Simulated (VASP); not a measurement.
Input:

```
MoTe2
1.0
    1.75895    -3.04659     0.00000
    1.75895     3.04659     0.00000
    0.00000     0.00000    17.56651
Te Mo
4 2
Direct
  0.33333   0.66667   0.85087
  0.66667   0.33333   0.35087
  0.66667   0.33333   0.14913
  0.33333   0.66667   0.64913
  0.33333   0.66667   0.25000
  0.66667   0.33333   0.75000
```

Computed with RPBE GGA, VASP's PBE PAW potentials (set 64) (plane waves; VASP). Run with 520 eV cut-off, 7×7×2 Γ-centred mesh, Gaussian smearing of 0.050 eV, potentials Te Mo_sv.

Without a dispersion term in the relaxation, distances and binding between the weakly bound layers, chains or molecules are unreliable, and so is what depends on them.

Question: The ions and cell shape at fixed volume are relaxed. What does this cell relax into?

Answer: 
```
MoTe2
1.0
    1.79042    -3.10109     0.00000
    1.79042     3.10109     0.00000
    0.00000     0.00000    16.95449
Te Mo
4 2
Direct
  0.33333   0.66667   0.85678
  0.66667   0.33333   0.35678
  0.66667   0.33333   0.14322
  0.33333   0.66667   0.64322
  0.33333   0.66667   0.25000
  0.66667   0.33333   0.75000
```
Space group P6_3/mmc (194), at a tolerance of 0.03 Å.

Question: How much energy does the relaxation gain?

Answer: The energy (σ→0) changes by -25.3 meV/atom, in 8 ionic steps.

```json
[
 {"step": "1", "E(σ→0) (eV)": "-33.4795", "max force (eV/Å)": "0.887", "pressure (GPa)": "4.78", "volume (Å³)": "188.27"},
 {"step": "2", "E(σ→0) (eV)": "-33.5640", "max force (eV/Å)": "0.155", "pressure (GPa)": "2.49", "volume (Å³)": "188.27"},
 {"step": "3", "E(σ→0) (eV)": "-33.5643", "max force (eV/Å)": "0.107", "pressure (GPa)": "2.34", "volume (Å³)": "188.27"},
 {"step": "4", "E(σ→0) (eV)": "-33.5976", "max force (eV/Å)": "0.090", "pressure (GPa)": "1.79", "volume (Å³)": "188.27"},
 {"step": "5", "E(σ→0) (eV)": "-33.6307", "max force (eV/Å)": "0.059", "pressure (GPa)": "0.56", "volume (Å³)": "188.27"},
 {"step": "6", "E(σ→0) (eV)": "-33.6308", "max force (eV/Å)": "0.059", "pressure (GPa)": "0.52", "volume (Å³)": "188.27"},
 {"step": "7", "E(σ→0) (eV)": "-33.6311", "max force (eV/Å)": "0.037", "pressure (GPa)": "0.21", "volume (Å³)": "188.27"},
 {"step": "8", "E(σ→0) (eV)": "-33.6313", "max force (eV/Å)": "0.001", "pressure (GPa)": "0.33", "volume (Å³)": "188.27"}
]
```

The compound is MoTe2 in the 2H layered structure. This cell is one point of a volume scan, at 0.94 of the reference volume. Symmetry was kept, so distortions that lower it aren't found.
